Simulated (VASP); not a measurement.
# LiSi2 (P6_3/mmc) in VASP: a series of runs, part 2 of 2

VASP 6.6.1.

### Step 4. Single point, PBE

This run uses another cell than the first one, of 15.00 Å³/atom, 1.004 times its volume.

INCAR reads:

```
PREC = Accurate
ENCUT = 520
EDIFF = 1E-7
ISMEAR = 0
SIGMA = 0.1
LREAL = F
LASPH = T
NELM = 100
ALGO = Normal
ISIF = 2
LWAVE = F
LCHARG = F
GGA = PE
NBANDS = 20
```

KPOINTS reads:

```
Automatic mesh
0
Gamma
  6 6 4
```

POSCAR reads:

```
LiSi2
1.0
    4.2771290375     -0.0000000034      0.0000000000
   -2.1385645158      3.7041024035      0.0000000000
    0.0000000000      0.0000000000      5.6797281617
Li Si
2 4
Direct
    0.0000000000      0.0000000000      0.2500000000
    0.0000000000      0.0000000000      0.7500000000
    0.6666666667      0.3333333333      0.0344407006
    0.3333333333      0.6666666667      0.5344407006
    0.6666666667      0.3333333333      0.4655592994
    0.3333333333      0.6666666667      0.9655592994
```

Potentials or basis: VASP PAW PBE potentials, release 64 (Li_sv, Si).

On the command line:

```console
$ cat potpaw_PBE.64/Li_sv/POTCAR potpaw_PBE.64/Si/POTCAR > POTCAR
$ mpirun -np 1 vasp_std > vasp.out
```

OUTCAR:

```text
PREC = Accurate
   ENCUT = 520
   EDIFF = 1E-7
   ISMEAR = 0
   LREAL = F
   LASPH = T
   NELM = 100
   ISIF = 2
   GGA = PE

 ion  position               nearest neighbor table
   1  0.000  0.000  0.250-   3 2.76   5 2.76   3 2.76   5 2.76   3 2.76   5 2.76
   2  0.000  0.000  0.750-   4 2.76   6 2.76   4 2.76   6 2.76   4 2.76   6 2.76
   3  0.667  0.333  0.034-   5 2.45   6 2.50   6 2.50   6 2.50   1 2.76   1 2.76   1 2.76
   4  0.333  0.667  0.534-   6 2.45   5 2.50   5 2.50   5 2.50   2 2.76   2 2.76   2 2.76
   5  0.667  0.333  0.466-   3 2.45   4 2.50   4 2.50   4 2.50   1 2.76   1 2.76   1 2.76
   6  0.333  0.667  0.966-   4 2.45   3 2.50   3 2.50   3 2.50   2 2.76   2 2.76   2 2.76

  LATTYP: Found a hexagonal cell.
[... 687 lines left out ...]
  Total       -0.0404638     -0.0404638     -0.0294024     -0.0000000      0.0000000     -0.0000000
  in kB       -0.7204668     -0.7204668     -0.5235158     -0.0000000      0.0000000     -0.0000000
  external PRESSURE =      -0.6548165 kB  Pullay stress =       0.0000000 kB

 VOLUME and BASIS-vectors are now :
 -----------------------------------------------------------------------------
  energy-cutoff  :      520.00
  volume of cell :       89.98
      direct lattice vectors                 reciprocal lattice vectors
     4.277129037 -0.000000003  0.000000000     0.233801691  0.134985469  0.000000000
    -2.138564516  3.704102403  0.000000000     0.000000000  0.269970938  0.000000000
     0.000000000  0.000000000  5.679728162     0.000000000  0.000000000  0.176064764

 POSITION                                       TOTAL-FORCE (eV/Angst)
 -----------------------------------------------------------------------------------
      0.00000      0.00000      1.41993        -0.000000     -0.000000     -0.000000
      0.00000      0.00000      4.25980        -0.000000      0.000000     -0.000000
      2.13856      1.23470      0.19561        -0.000000     -0.000000      0.003704
      0.00000      2.46940      3.03548         0.000000      0.000000      0.003704
      2.13856      1.23470      2.64425        -0.000000      0.000000     -0.003704
      0.00000      2.46940      5.48411         0.000000     -0.000000     -0.003704
 -----------------------------------------------------------------------------------
    total drift:                               -0.000000      0.000000      0.000000

  FREE ENERGIE OF THE ION-ELECTRON SYSTEM (eV)
  ---------------------------------------------------
  free  energy   TOTEN  =       -25.7299540543 eV

  energy  without entropy=      -25.7277077941  energy(sigma->0) =      -25.72883092
```

OSZICAR:

```text
N       E                     dE             d eps       ncg     rms          rms(c)
DAV:   1     0.676198488941E+02    0.67620E+02   -0.91163E+03   840   0.103E+03
DAV:   2    -0.163466341101E+02   -0.83966E+02   -0.80848E+02  1016   0.201E+02
DAV:   3    -0.255079847901E+02   -0.91614E+01   -0.90593E+01  1508   0.409E+01
DAV:   4    -0.258565615494E+02   -0.34858E+00   -0.34771E+00  1132   0.975E+00
DAV:   5    -0.258725234987E+02   -0.15962E-01   -0.15960E-01  1228   0.180E+00    0.593E+00
DAV:   6    -0.257742319666E+02    0.98292E-01   -0.51756E-02  1148   0.104E+00    0.345E+00
DAV:   7    -0.257297019277E+02    0.44530E-01   -0.94603E-02  1112   0.138E+00    0.275E-01
DAV:   8    -0.257299874869E+02   -0.28556E-03   -0.23682E-02  1076   0.765E-01    0.208E-01
DAV:   9    -0.257299826916E+02    0.47953E-05   -0.67501E-04  1084   0.143E-01    0.152E-01
DAV:  10    -0.257299586985E+02    0.23993E-04   -0.13198E-04  1076   0.679E-02    0.471E-02
DAV:  11    -0.257299528476E+02    0.58510E-05   -0.32030E-05  1044   0.288E-02    0.184E-02
DAV:  12    -0.257299529503E+02   -0.10270E-06   -0.39877E-06   980   0.107E-02    0.266E-02
DAV:  13    -0.257299543185E+02   -0.13682E-05   -0.32984E-06  1308   0.988E-03    0.104E-02
DAV:  14    -0.257299541258E+02    0.19272E-06   -0.35021E-07   976   0.371E-03    0.730E-03
DAV:  15    -0.257299540543E+02    0.71499E-07   -0.22001E-08   548   0.102E-03
   1 F= -.25729954E+02 E0= -.25728831E+02  d E =-.224626E-02
```

It took 25 s on 1 thread of Intel Xeon 6975P-C (Granite Rapids), shared host; peak memory 0.2 GiB.

Results:

```yaml
Free_energy: -25.7300 eV
Largest_force: 0.004 eV/Å
Band_gap_on_the_k_mesh: none (metal or under the smearing width)
```

Forces on the atoms (eV/Å):
```
Li   0.000  0.000  0.000
Li   0.000  0.000  0.000
Si   0.000  0.000  0.004
Si   0.000  0.000  0.004
Si   0.000  0.000 -0.004
Si   0.000  0.000 -0.004
```

Caveat: the cutoff is under 1.25 times the usual one of these potentials, so pressure, stress and relaxed cells hold a basis-set (Pulay) error.

### Step 5. Relaxation of cell and atoms, PBE

This run uses another cell than the first one, of 11.23 Å³/atom, 0.752 times its volume.

INCAR reads:

```
SYSTEM = LiSi2
  PREC = Accurate
  ENCUT = 600
  EDIFF = 1E-6
  ISMEAR = 0
  SIGMA = 0.1
  LREAL = .FALSE.
  LASPH = .TRUE.
  NELM = 80
  ALGO = Fast
  ISIF = 3
  LWAVE = .FALSE.
  LCHARG = .FALSE.
  GGA = PE
  IBRION = 2
  NSW = 90
  EDIFFG = -0.04
```

KPOINTS reads:

```
regular mesh
0
G
  6 6 4
  0 0 0
```

POSCAR reads:

```
LiSi2
1.0
    3.6341042500      0.0000000000      0.0000000000
   -1.8170521200      3.1472266000      0.0000000000
    0.0000000000      0.0000000000      5.8906268400
Li Si
2 4
Direct
    0.0000000000      0.0000000000      0.2500000000
    0.0000000000      0.0000000000      0.7500000000
    0.6666666700      0.3333333300      0.0613439400
    0.3333333300      0.6666666700      0.5613439400
    0.6666666700      0.3333333300      0.4386560600
    0.3333333300      0.6666666700      0.9386560600
```

On the command line:

```console
$ cat potpaw_PBE.64/Li_sv/POTCAR potpaw_PBE.64/Si/POTCAR > POTCAR
$ mpirun -np 1 vasp_std > vasp.out
```

It took 7.6 min on 1 thread of Intel Xeon 6975P-C (Granite Rapids), shared host; peak memory 0.21 GiB.

The run converged. Its results:

- Free energy: -25.7080 eV
- Relaxed volume: 14.98 Å³/atom
- Relaxed cell: a = 4.275 Å, b = 4.275 Å, c = 5.680 Å, α = 90.00°, β = 90.00°, γ = 120.00°
- Space group after relaxing (to 0.05 Å): P6_3/mmc (No. 194)
- Energy gained by relaxing: 593.2 meV/atom
- Ionic steps: 12
- Pressure after relaxing: -0.2 GPa
- Largest force after relaxing: 0.016 eV/Å
- Band gap on the k mesh: none (metal or under the smearing width)

Forces on the atoms (eV/Å):
```
Li   0.000  0.000  0.000
Li   0.000  0.000  0.000
Si   0.000  0.000  0.016
Si   0.000  0.000  0.016
Si   0.000  0.000 -0.016
Si   0.000  0.000 -0.016
```

Stress tensor (GPa, compression positive):
```
-0.30  0.00  0.00
 0.00 -0.30  0.00
 0.00  0.00 -0.12
```

The path:
| step | energy change (eV) | largest force (eV/Å) | pressure (GPa) | volume (Å³) |
| --- | --- | --- | --- | --- |
| 1 | 0.0000 | 1.1007 | 45.38 | 67.37 |
| 2 | -2.8757 | 0.0224 | -4.76 | 103.35 |
| 3 | -3.0622 | 0.1842 | 0.28 | 94.08 |
| 4 | -3.0724 | 0.1616 | -0.51 | 95.17 |
| 5 | -3.1236 | 0.1987 | -0.71 | 94.88 |
| 6 | -3.3685 | 0.4119 | -1.16 | 93.84 |
| 7 | -3.2983 | 1.1834 | 0.09 | 90.90 |
| 8 | -3.4550 | 0.6993 | -1.09 | 92.74 |
| 9 | -3.4983 | 0.5941 | -0.99 | 92.18 |
| 10 | -3.5359 | 0.2666 | -0.52 | 90.44 |
| 11 | -3.5544 | 0.1031 | -0.39 | 90.15 |
| 12 | -3.5595 | 0.0160 | -0.24 | 89.89 |

Final structure:
```yaml
crystal:
  lattice:
    - [4.27493, 0.00000, 0.00000]
    - [-2.13746, 3.70220, 0.00000]
    - [0.00000, 0.00000, 5.67990]
  atoms:
    - { symbol: Li, position: [0.00000, 0.00000, 0.25000] }
    - { symbol: Li, position: [0.00000, 0.00000, 0.75000] }
    - { symbol: Si, position: [0.66667, 0.33333, 0.03427] }
    - { symbol: Si, position: [0.33333, 0.66667, 0.53427] }
    - { symbol: Si, position: [0.66667, 0.33333, 0.46573] }
    - { symbol: Si, position: [0.33333, 0.66667, 0.96573] }
```

Levels at points of the mesh, in eV from the Fermi level:
```
           k point  band 9  band 10  band 11  band 12  band 13  band 14
(0.00, 0.00, 0.00)   -0.84    -0.84    -0.78    -0.78     0.02     1.08
(0.50, 0.00, 0.00)   -3.16    -1.96    -1.87     0.26     1.58     3.66
(0.00, 0.00, 0.50)   -2.31    -2.31    -1.01    -1.01     0.33     0.33
(0.50, 0.00, 0.50)   -1.99    -1.99    -0.33    -0.33     1.63     1.63
```

Caveat: the cutoff is under 1.25 times the usual one of these potentials, so pressure, stress and relaxed cells hold a basis-set (Pulay) error; the volume moved by over 15 % at a fixed basis, so the end points are rough.

### Step 6. The runs side by side

```csv
task,cell,k mesh,cutoff (eV),gap on the mesh (eV),pressure (GPa),relaxed volume (Å³/atom)
single point,"P6_3/mmc, 14.93 Å³/atom",12 × 12 × 8,520,none,-,-
relaxation of cell and atoms,relaxed,12 × 12 × 8,600,none,0.0,14.92
single point,"P6_3/mmc, 15.0 Å³/atom",6 × 6 × 4,520,none,-,-
relaxation of cell and atoms,relaxed,6 × 6 × 4,600,none,-0.2,14.98
```

Alike in all rows: level PBE; potentials or basis VASP PAW PBE potentials, release 64 (Li_sv, Si); no spin polarisation; smearing gaussian 0.1 eV.

Caveats: the cutoff is under 1.25 times the usual one of these potentials, so pressure, stress and relaxed cells hold a basis-set (Pulay) error; the volume moved by over 15 % at a fixed basis, so the end points are rough (some runs).

Absolute energies hang on the potentials; compare differences alone.
